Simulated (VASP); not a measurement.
VASP runs on Ni₃Al (L1_2) share one base input (PBE GGA, plane waves, VASP's PBE PAW potentials (set 64)) and change the settings named in each case.

File POSCAR:
```
Ni3Al
1.0
  3.5700000000   0.0000000000   0.0000000000
  0.0000000000   3.5700000000   0.0000000000
  0.0000000000   0.0000000000   3.5700000000
Al Ni
1 3
Cart
  0.0000000000   0.0000000000   0.0000000000
  0.0000000000   1.7850000000   1.7850000000
  1.7850000000   0.0000000000   1.7850000000
  1.7850000000   1.7850000000   0.0000000000
```

### KPOINTS
```
K-points
0
gamma
  8 8 8
0 0 0
```

### INCAR
```
SYSTEM = Ni3Al
PREC = Accurate; ENCUT = 550; LREAL = F
LASPH = T
EDIFF = 1E-7; NELM = 100; ALGO = Normal
LMAXMIX = 4
ISMEAR = 1; SIGMA = 0.1
GGA = PE
MAGMOM = 0.0 3*0.5
ISPIN = 2
ISIF = 2
LWAVE = F; LCHARG = F; LORBIT = 10
```

POTCAR, in this order: Al Ni (PBE.64 set). Program: vasp_std.

```csv
change,E (eV/atom),P (GPa),moment (μB),electronic steps
base run,-5.4733,-0.45,0.76,17
"NBANDS = 18, NEDOS = 601",-5.4731,-0.45,0.73,18
"NBANDS = 19, NEDOS = 601",-5.4733,-0.45,0.76,17
"NBANDS = 21, NEDOS = 601",-5.4733,-0.45,0.76,17
"NBANDS = 25, NEDOS = 601",-5.4733,-0.42,0.76,16
"NBANDS = 33, NEDOS = 601",-5.4733,-0.44,0.76,17
"NBANDS = 49, NEDOS = 601",-5.4733,-0.37,0.76,14
"NBANDS = 81, NEDOS = 601",-5.4733,-0.44,0.76,16
"NBANDS = 145, NEDOS = 601",-5.4733,-0.44,0.76,16
```

The compound is Ni3Al in the L1_2 structure. The cell was not relaxed at this level. From 19 bands up, energy and moment stay the same, and the pressure's scatter between -0.45 and -0.37 GPa follows no trend in NBANDS: it is numerical noise, not an effect of the added bands.
